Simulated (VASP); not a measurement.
Input:

```yaml
crystal:
  lattice:
    - [0.00000, 3.12705, 3.13758]
    - [3.13641, 0.00000, 3.13758]
    - [3.13641, 3.12705, 0.00000]
  atoms:
    - { symbol: K, position: [0.00000, 0.00000, 0.00000] }
    - { symbol: Cl, position: [0.48810, 0.51190, 0.51190] }
```

Level of theory: PBE GGA, VASP's PBE PAW potentials (set 64) (plane waves; VASP). Numerical set-up: 400 eV cut-off, 7×7×7 Γ-centred mesh, Gaussian smearing of 0.050 eV, potentials K_sv Cl.

### Question
Give the stress tensor in GPa (positive for a compressed cell).

### Answer

```
1.15  0.00  0.00
0.00  1.11  0.00
0.00  0.00  0.98
```
The pressure is its mean diagonal, 1.08 GPa.

The compound is KCl in the rock salt structure. The cell was not relaxed at this level, atoms are displaced from their ideal sites.
